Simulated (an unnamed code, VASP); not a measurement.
**Cross-check of Te2W (1T WTe2 monolayer) between VASP and the unnamed code**

Wanted: the spread between two codes on one cell, functional and k mesh. The structure shown is the start of the unnamed-code relaxation below; VASP solves that cell, so the two are compared at the walk's first step.

Program: the unnamed code. Level of theory: plane waves, with VASP 6.6.1 beside it; PBE. Results are calculated unless marked as measured.

**1. Starting point**

The cell holds 3 atoms: 1 W and 2 Te. Cell: a = 3.540 Å, b = 3.540 Å, c = 16.460 Å, α = 90.0°, β = 90.0°, γ = 120.0°. As first built, before any earlier steps moved the atoms or strained the cell (in the runner's words): own sheet built from covalent radii; start for a relaxation. Vacuum lies along c.

As a file:

```cif
data_structure
_symmetry_space_group_name_H-M 'P 1'
_symmetry_Int_Tables_number 1
_cell_length_a 3.5397
_cell_length_b 3.5397
_cell_length_c 16.4600
_cell_angle_alpha 90.000
_cell_angle_beta 90.000
_cell_angle_gamma 120.000
_cell_volume 178.60
loop_
_atom_site_label
_atom_site_type_symbol
_atom_site_fract_x
_atom_site_fract_y
_atom_site_fract_z
_atom_site_occupancy
W1 W 0.00000 0.00000 0.50000 1
Te2 Te 0.33333 0.66667 0.61168 1
Te3 Te 0.66667 0.33333 0.38832 1
```

**2. The unnamed code: relaxation, PBE**

The unnamed code runs on its default PAW (the set named soft_2) files.

The two programs are compared at the cell with which this relaxation starts, whose forces are those of its first step.

input.yaml reads:

```yaml
crystal:
  lattice:
    - [3.5396738197, 0.0, 0.0]
    - [-1.7698369098, 3.065447449, 0.0]
    - [0.0, 0.0, 16.46]
  atoms:
    - { symbol: W, position: [0.0, 0.0, 0.5] }
    - { symbol: Te, position: [0.3333333333, 0.6666666667, 0.6116809802] }
    - { symbol: Te, position: [0.6666666667, 0.3333333333, 0.3883190198] }
kpoints:
  mp_grid: { grid: [8, 8, 1] }
scf:
  occupations: { method: fermi_dirac, width: 0.05 }
  max_iter: 100
hamiltonian:
  xc: pbe
relax:
  adjacent_minimum: "off"
  f_tol: 0.01
  max_steps: 60
  cell: { fix: [c, alpha, beta] }
```

On the command line:

```sh
$ dft run input.yaml --threads 4 --pin off --max-ram 10240MiB --backend cpu --events-out ev --progress --plain --runs-dir out
```

Numbers of over 12 decimals in the logs are rounded to 6 here.

The program printed:

```text
Engine: dft, aarch64-unknown-linux-gnu
Pseudopotentials: kind: paw
Pseudopotential: W, paw, valence charge 14, recommended cutoff 420 eV (normal), W.paw
Pseudopotential: Te, paw, valence charge 16, recommended cutoff 420 eV (normal), Te.paw
Functional definition: PBE
  parameter kappa = 0.804
  parameter beta = 0.066725
  exchange = pbe_x(kappa = kappa, mu = beta*pi^2/3)
  correlation = pbe_c(beta = beta)
Crystal: 3 atoms, lattice volume = 178.602 Å³
Basis set: ecut = 420 eV, 3457 PW (Γ), exchange–correlation on 48×48×240 points (8 copies of the dense FFT grid, shifted against one another)
Bands: 28, of which v1, the nominal top of the filled ones, is band 23 counted from 1 (22 counted from 0)
Symmetry: 12 space group operations
Space group: P-3m1 (ITA 164), of the structure as read, at distance tolerance 5.6e-5 Å
k-points: 10 of 64
Non-local potential: W, projectors of the file, l = 0: 3, l = 1: 2, l = 2: 2, l = 3: 1
Non-local potential: Te, projectors of the file, l = 0: 2, l = 1: 2, l = 2: 2, l = 3: 2
PAW form: soft (Blöchl's): semilocal exchange-correlation on the pseudo side does not see the compensation charge
PAW one-centre angular grid: W, 590 points (default); XC on 64 Gauss nodes
PAW one-centre angular grid: Te, 590 points (default); XC on 64 Gauss nodes
Initial density: superposition of atomic densities (neutral atoms: chi_scale 0, normalization atom), corrected by the library's trained network
Initial wavefunctions: pseudopotential atomic-orbital guess
Functional: x = pbe(κ = 0.804, μ = 0.219515), c = pbe(β = 0.066725)
SCF iter   1: F=—  HF=-24344.360690 eV  |F-HF|=—  |Δ(HF+E_count)|=         —  Δρ=2.50e-3  dr2=2.63e-2  ethr=1.77e-3  ⟨swp⟩=9.4  Hψ=1411  notcnv=0
preconditioner: auto → LDOS  [metal: Δε(μ)=0.018 eV  Ē_g=7.387 eV  σ=0.050 eV  W_gap=0.09  n_scr=28 (ndim 8)  ℏωp=11.8 eV  f_vac=0.552  D(μ)=1.96/eV (n_scr^D=6)  β→1.0]
SCF iter   2: F=—  HF=-24344.358173 eV  |F-HF|=—  |Δ(HF+E_count)|=   2.52e-3  Δρ=5.27e-4  dr2=2.78e-4  ethr=5.71e-5  ⟨swp⟩=2.1  Hψ=497  notcnv=0
SCF iter   3: F=—  HF=-24344.358302 eV  |F-HF|=—  |Δ(HF+E_count)|=   1.29e-4  Δρ=1.85e-4  dr2=1.21e-4  ethr=6.04e-7  ⟨swp⟩=3.0  Hψ=562  notcnv=0
SCF iter   4: F=—  HF=-24344.358284 eV  |F-HF|=—  |Δ(HF+E_count)|=   1.84e-5  Δρ=7.83e-5  dr2=1.30e-5  ethr=2.63e-7  ⟨swp⟩=2.0  Hψ=489  notcnv=0
SCF iter   5: F=—  HF=-24344.358308 eV  |F-HF|=—  |Δ(HF+E_count)|=   2.36e-5  Δρ=1.18e-5  dr2=2.11e-7  ethr=2.82e-8  ⟨swp⟩=2.0  Hψ=472  notcnv=0
SCF iter   6: F=-24344.358308 eV  HF=-24344.358308 eV  |F-HF|=3.97e-9  |Δ(HF+E_count)|=   3.75e-7  Δρ=2.89e-6  dr2=2.50e-8  ethr=2.17e-10  ⟨swp⟩=5.8  Hψ=1132  notcnv=0
SCF 1 converged in 6 iterations: F = -24344.358308 eV  dr2 = 2.50e-8
  greatest PAW one-centre occupation: 0.999 electrons in one spin orbital (limit 2), on the W atom at site 0 (counted from 0), in its partial waves of l = 0
relax step   1: F+E_penalty+E_count = -24344.35830800 eV  Δ(F+E_penalty+E_count) = +0.000e0 eV  max|allowed force component| = 1.025e-1 eV/Å  Δτ_max = 0.0000 Å  P = +0.048 GPa  Ω = 178.602 Å³  fix = [c, alpha, beta]  reactions: c +0.338 GPa  (6 SCF iters, dr2 threshold 1.00e-7 eV, accepted)
[...]
relax step   2: F+E_penalty+E_count = -24344.35768904 eV  Δ(F+E_penalty+E_count) = +6.190e-4 eV  max|allowed force component| = 2.163e-1 eV/Å  Δτ_max = 0.0413 Å  P = -0.478 GPa  Ω = 175.949 Å³  energy of the carried Pulay correction = +2.440e-4 eV  fix = [c, alpha, beta]  (5 SCF iters, dr2 threshold 3.00e-7 eV, rejected (line search))
[...]
relax step   3: F+E_penalty+E_count = -24344.36140603 eV  Δ(F+E_penalty+E_count) = -3.098e-3 eV  max|allowed force component| = 3.999e-3 eV/Å  Δτ_max = 0.0180 Å  P = -0.048 GPa  Ω = 176.808 Å³  energy of the carried Pulay correction = +1.646e-4 eV  fix = [c, alpha, beta]  reactions: c +0.013 GPa  (8 SCF iters, accepted)
[...]
relax step   4: F+E_penalty+E_count = -24344.36168317 eV  Δ(F+E_penalty+E_count) = -2.771e-4 eV  max|allowed force component| = 2.604e-3 eV/Å  Δτ_max = 0.0048 Å  P = -0.003 GPa  Ω = 176.014 Å³  energy of the carried Pulay correction = +2.380e-4 eV  fix = [c, alpha, beta]  reactions: c -0.009 GPa  (5 SCF iters, dr2 threshold 1.57e-8 eV, accepted)
[...]
relax step   5: F+E_penalty+E_count = -24344.36142420 eV  Δ(F+E_penalty+E_count) = +2.590e-4 eV  max|allowed force component| = 2.557e-3 eV/Å  Δτ_max = 0.0000 Å  P = -0.003 GPa  Ω = 176.014 Å³  fix = [c, alpha, beta]  reactions: c -0.009 GPa  stress off target by 4.98e-4 GPa on what of the cell is left free  SCF on the basis re-selected at this cell (its energy is not comparable with the rows above)  (4 SCF iters)
basis re-selected at this cell: Δ(F+E_penalty+E_count) = +2.590e-4 eV, ΔP = +0.000 GPa vs the last step (what re-selecting the basis moved, of the pressure what is left beyond the Pulay correction that the steps carried, after the strain that the cell walked since its last selection, with what the two solves' SCF thresholds leave and, on support functions, any second-order correction that the steps lacked; it is no m [...]
SCF converged after 4 iterations
Free energy (F): -24344.361424 eV
Harris-Foulkes:  -24344.361424 eV  (|F-HF|=6.51e-10)
Internal energy: -24344.347774 eV  (E = F + TS)
E sigma→0 (E₀):  -24344.354599 eV
Entropy (-TS):   -0.013650 eV (-4.550 meV/atom)
Fermi energy:    3.474914 eV
--- Per-component energies (eV) ---
  E_band       = -1062.187539
  E_kinetic    = 811.674063
  E_local      = -24019.814900  (includes V_loc(G=0)·N_el)
  E_nonlocal   = -618.309643
  E_hartree    = 12048.747104
  E_xc         = -514.912175
  E_vxc        = -446.358551  (∫ρ·V_xc dr)
  E_paw        = -17888.452834  (= ΣΔE_a)
  E_vpaw       = -886.871823  (= ΣTr[D̂ρ^β])
  E_aug_tail   = -0.000389  (compensation charges beyond the density's cutoff)
  E_ewald      = 5836.720998
  E_smearing   = -0.013650  (= −TS)
  E_closure    = 0.000000  (closes the sum)
  Σ components = -24344.361424   (vs F -24344.361424, Δ=0.00e0)
--- Forces (eV/Å), atoms counted from 1 ---
  atom   1  W      0.00000000    -0.00000000     0.00000000
  atom   2  Te     0.00000000    -0.00000000    -0.00255715
  atom   3  Te    -0.00000000     0.00000000     0.00255715
  max |Σ_I F_I| component: 2.63e-31 eV/Å
--- Stress (GPa, compression-positive) ---
        0.000498       0.000000       0.000000
        0.000000       0.000498      -0.000000
        0.000000      -0.000000      -0.008854
  P = ⅓ Tr σ = -0.0026 GPa (-0.026 kbar)
--- Relaxed structure (4 steps of the walk, 3 accepted, 1 SCFs on fresh bases) ---
  F+E_penalty+E_count = -24344.36142420 eV   max|allowed force component| = 2.557e-3 eV/Å   (the final SCF, on the basis selected at the relaxed cell)
  cell:  # Å, volume = 176.0144 Å³
    - [3.513936, -2.8657616636477587e-11, 0]
    - [-1.756968, 3.043158, 0]
    - [0, 0, 16.46]
  atoms:
    - { symbol: W, position: [0, 0, 0.500000] }
    - { symbol: Te, position: [0.333333, 0.666667, 0.613064] }
    - { symbol: Te, position: [0.666667, 0.333333, 0.386936] }
```

Elapsed: 3 s, on 4 threads of Arm Neoverse V2, shared host; peak memory 0.48 GiB.

**3. VASP: single point, PBE, start cell**

The same cell, functional, mesh and smearing now go to VASP, with its own data sets.

Lines of VASP's logs that name or quote its potential files are left out.

INCAR reads:

```
SYSTEM = Te2W
PREC = Accurate
ENCUT = 520
EDIFF = 1E-06
NELM = 120
ISMEAR = -1
SIGMA = 0.05
LREAL = .FALSE.
ALGO = Normal
GGA = PE
NBANDS = 15
LASPH = .TRUE.
LORBIT = 11
LWAVE = .FALSE.
LCHARG = .FALSE.
ISIF = 2
GGA_COMPAT = .FALSE.
```

POSCAR reads:

```
Te2W
1.0
    3.5396740000      0.0000000000      0.0000000000
   -1.7698370000      3.0654470000      0.0000000000
    0.0000000000      0.0000000000     16.4600000000
W Te
1 2
Direct
    0.0000000000      0.0000000000      0.5000000000
    0.3333333333      0.6666666667      0.6116809842
    0.6666666667      0.3333333333      0.3883190158
```

KPOINTS reads:

```
Automatic mesh
0
Gamma
8 8 1
0 0 0
```

PAW data sets: W and Te (PBE family, release 64).

On the command line:

```sh
$ mpirun -np 1 vasp_std
```

The program printed:

```text
[banner, memory and clock lines left out]
running    1 mpi-ranks, on    1 nodes
 distrk:  each k-point on    1 cores,    1 groups
 distr:  one band on    1 cores,    1 groups

 POSCAR found type information on POSCAR W Te
 POSCAR found :  2 types and       3 ions
 LDA part: xc-table for (Slater+PW92), standard interpolation
 POSCAR, INCAR and KPOINTS ok, starting setup
 FFT: planning ... GRIDC
 FFT: planning ... GRID_SOFT
 FFT: planning ... GRID
 WAVECAR not read
 entering main loop
       N       E                     dE             d eps       ncg     rms          rms(c)
DAV:   1     0.987046967828E+02    0.98705E+02   -0.60049E+03   300   0.889E+02
DAV:   2    -0.103359511173E+02   -0.10904E+03   -0.10162E+03   468   0.158E+02
DAV:   3    -0.194104711801E+02   -0.90745E+01   -0.89466E+01   412   0.505E+01
DAV:   4    -0.196433488329E+02   -0.23288E+00   -0.23244E+00   424   0.984E+00
DAV:   5    -0.196494156944E+02   -0.60669E-02   -0.60668E-02   448   0.154E+00    0.182E+01
DAV:   6    -0.191440406359E+02    0.50538E+00   -0.18434E+00   426   0.818E+00    0.859E+00
DAV:   7    -0.191001482412E+02    0.43892E-01   -0.19828E+00   377   0.830E+00    0.444E+00
DAV:   8    -0.189100910874E+02    0.19006E+00   -0.44671E-01   363   0.434E+00    0.772E-01
DAV:   9    -0.189109042241E+02   -0.81314E-03   -0.66196E-02   414   0.148E+00    0.325E-01
DAV:  10    -0.189092530214E+02    0.16512E-02   -0.40617E-03   399   0.425E-01    0.251E-01
DAV:  11    -0.189088694630E+02    0.38356E-03   -0.54492E-04   391   0.140E-01    0.158E-01
DAV:  12    -0.189086427732E+02    0.22669E-03   -0.47712E-04   378   0.132E-01    0.667E-02
DAV:  13    -0.189084751079E+02    0.16767E-03   -0.13738E-04   377   0.621E-02    0.329E-02
DAV:  14    -0.189085132697E+02   -0.38162E-04   -0.22826E-05   323   0.282E-02    0.170E-02
DAV:  15    -0.189085867282E+02   -0.73459E-04   -0.15188E-05   370   0.188E-02    0.164E-02
DAV:  16    -0.189086765232E+02   -0.89795E-04   -0.11313E-05   363   0.159E-02    0.527E-03
DAV:  17    -0.189087280943E+02   -0.51571E-04   -0.10923E-06   314   0.579E-03    0.885E-03
DAV:  18    -0.189087483970E+02   -0.20303E-04   -0.16466E-06   308   0.670E-03    0.461E-03
DAV:  19    -0.189087503614E+02   -0.19644E-05   -0.21320E-07   311   0.400E-03    0.202E-03
DAV:  20    -0.189087505097E+02   -0.14822E-06   -0.23638E-08   255   0.786E-04
   1 F= -.18908751E+02 E0= -.18901526E+02  d E =-.144487E-01
```

OUTCAR, selected parts (step 3):

```text
ion  position               nearest neighbor table
   1  0.000  0.000  0.500-   2 2.75   3 2.75   3 2.75   2 2.75   3 2.75   2 2.75
   2  0.333  0.667  0.612-   1 2.75   1 2.75   1 2.75
   3  0.667  0.333  0.388-   1 2.75   1 2.75   1 2.75

  LATTYP: Found a hexagonal cell.
 ALAT       =     3.5396740000
 C/A-ratio  =     4.6501457479

 Subroutine GETGRP returns: Found 12 space group operations
 (whereof 12 operations were pure point group operations)

The static configuration has the point symmetry D_3d.

 Found     10 irreducible k-points:

   k-points           NKPTS =     10   k-points in BZ     NKDIM =     10   number of bands    NBANDS=     15

   dimension x,y,z NGX =    28 NGY =   28 NGZ =  126
   dimension x,y,z NGXF=    56 NGYF=   56 NGZF=  252

   ENCUT  =  520.0 eV  38.22 Ry    6.18 a.u.   6.58  6.58 30.60*2*pi/ulx,y,z

   NELECT =      18.0000    total number of electrons

 k-points in reciprocal lattice and weights: Automatic mesh
   0.00000000  0.00000000  0.00000000       0.016
   0.12500000  0.00000000  0.00000000       0.094
   0.25000000  0.00000000  0.00000000       0.094
   0.37500000  0.00000000  0.00000000       0.094
   0.50000000  0.00000000  0.00000000       0.047
   0.12500000  0.12500000  0.00000000       0.094
   0.25000000  0.12500000  0.00000000       0.188
   0.37500000  0.12500000  0.00000000       0.188
   0.25000000  0.25000000  0.00000000       0.094
   0.37500000  0.25000000  0.00000000       0.094

 average (electrostatic) potential at core
       1 -45.3662       2 -94.0165       3 -94.0165

 E-fermi :   0.9755

 k-point     1 :       0.0000    0.0000    0.0000
  band No.  band energies     occupation
    ...
      5      -1.7822      2.00000
      6      -1.7822      2.00000
      7      -0.2863      2.00000
      8       0.2134      2.00000
      9       0.2134      2.00000
     10       2.0149      0.00000
     11       2.0149      0.00000
     12       4.1229      0.00000
     13       4.5670      0.00000
     14       4.5670      0.00000
    ...

 k-point     2 :       0.1250    0.0000    0.0000
  band No.  band energies     occupation
    ...
      5      -1.6957      2.00000
      6      -1.3299      2.00000
      7      -0.6722      2.00000
      8      -0.1415      2.00000
      9      -0.1217      2.00000
     10       1.5294      0.00003
     11       2.1786      0.00000
     12       3.4541      0.00000
     13       4.2882      0.00000
     14       4.4495      0.00000
    ...

 k-point     3 :       0.2500    0.0000    0.0000
  band No.  band energies     occupation
    ...
      5      -2.7644      2.00000
      6      -1.7125      2.00000
      7      -1.2296      2.00000
      8      -0.5216      2.00000
      9      -0.3657      2.00000
     10       1.4024      0.00039
     11       2.0873      0.00000
     12       2.9927      0.00000
     13       4.1097      0.00000
     14       5.1001      0.00000
    ...

  Total       -0.3472292     -0.3472291      0.1081577      0.0000000     -0.0000000      0.0000000
  in kB       -3.1148700     -3.1148688      0.9702442      0.0000000     -0.0000000      0.0000000
  external PRESSURE =      -1.7531649 kB  Pullay stress =       0.0000000 kB

  energy-cutoff  :      520.00
  volume of cell :      178.60
      direct lattice vectors                 reciprocal lattice vectors
     3.539674000  0.000000000  0.000000000     0.282511892  0.163108349  0.000000000
    -1.769837000  3.065447000  0.000000000     0.000000000  0.326216699  0.000000000
     0.000000000  0.000000000 16.460000000     0.000000000  0.000000000  0.060753341

 POSITION                                       TOTAL-FORCE (eV/Angst)
 -----------------------------------------------------------------------------------
      0.00000      0.00000      8.23000        -0.000000      0.000000      0.000000
     -0.00000      2.04363     10.06827         0.000000      0.000000      0.032517
      1.76984      1.02182      6.39173        -0.000000     -0.000000     -0.032517
 -----------------------------------------------------------------------------------
    total drift:                                0.000000     -0.000000      0.000000

  FREE ENERGIE OF THE ION-ELECTRON SYSTEM (eV)
  ---------------------------------------------------
  free  energy   TOTEN  =       -18.9087505097 eV

  energy  without entropy=      -18.8943017686  energy(sigma->0) =      -18.90152614

 total charge
# of ion       s       p       d       tot
------------------------------------------
    1        0.507   0.505   4.094   5.105
    2        1.383   1.966   0.066   3.415
    3        1.383   1.966   0.066   3.415
--------------------------------------------------
tot          3.272   4.437   4.226  11.935

[... 3 further parts left out ...]
```

**4. Differences**

Known differences besides the potentials themselves: the data sets hold 46 valence electrons in the unnamed code (on its default PAW (the set named soft_2) files) and 18 in VASP; the cutoff is 420 eV in the unnamed code and 520 eV in VASP. Total energies have different zeros and are not compared.

The largest component of a force difference here is 70 meV/Å. Where the cell holds vacuum, a pressure given here is an average over it and none of the material.

**5. What the set-up changes**

Further runs change the set-up of one program: the unnamed code's method, potentials or start, or VASP's data sets, cutoff or form of LDA. The table gives that difference for each run.

```csv
run,r.m.s. force difference (meV/Å)
as above,33
VASP with the data sets W and Te_sv_GW,36
```

**6. Summary of results**

| Item | Value |
| --- | --- |
| r.m.s. force difference (single point, PBE, start cell) | 33 meV/Å |

**Reading.** The r.m.s. force difference is 33 meV/Å (single point, PBE, start cell), beyond the 12 meV/Å picked in this series as the mark of a large difference. The data sets hold unlike numbers of valence electrons (46 in the unnamed code and 18 in VASP), so part of the differences may come from the potentials. For single point, PBE, start cell, no further run moves any of the tabulated differences by more than a quarter of its size. How closely two codes agree says nothing of how well the functional describes the real material.

[Lines on the potential files, build, host, timing and source positions are cut from VASP's logs without a mark.]

[Logs are printed without paths, hosts, clocks, repeated set-up lines and the standing remarks that a program may print on its own settings, such as how far it seeks lower states.]

[Hosts, paths, dates, database ids (printed as entryN), source tags and the programs' standing remarks are cut or masked in the printed files.]

[VASP runs that did not converge can be left out without a line of their own.]
